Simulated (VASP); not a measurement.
```yaml
crystal:
  lattice:
    - [-2.30385, 2.33273, 2.23776]
    - [2.30385, -2.33273, 2.23776]
    - [2.30385, 2.33273, -2.23776]
  atoms:
    - { symbol: Eu, position: [0.00000, 0.00000, 0.00000] }
```

The base run (VASP): PBE GGA, plane waves, VASP's PBE PAW potentials (set 64). Numerical set-up: 400 eV cut-off, 10×10×10 Γ-centred mesh, first-order Methfessel-Paxton smearing of 0.10 eV, potentials Eu_2.

The 4f electrons are frozen in the core of the lanthanide potential, so the 4f levels and their magnetism are missing from this metal.

One setting is varied; ΔE counts from the base run. The base run took about 50 core-seconds. Costs are core time on shared hosts, one run each; read them as rough ratios.

Pressures at a finite cut-off, here 400 eV, hold a Pulay part, which wasn't tested here.

| setting | cost over the base run | electronic steps | ΔE (meV/atom) | pressure (GPa) |
|---|---|---|---|---|
| SYMPREC = 1E-3 | within a factor of 2 | 10 | 0.0 | -0.93 |
| ISYM = 1 | within a factor of 2 | 10 | 0.0 | -0.93 |
| base run | reference | 10 | 0.0 | -0.93 |
| ISYM = 0 | about 2 times | 10 | 0.0 | -0.93 |
| ISYM = -1 | ? | 10 | 0.0 | -0.93 |

Problem. What belongs in the gaps?

Solution. 
- ISYM = -1, cost over the base run: about 5 times

Left out are runs that failed, have no time on record or changed the cell.

The compound is Eu in the bcc structure. The cell was not relaxed at this level, it is distorted from the ideal structure.
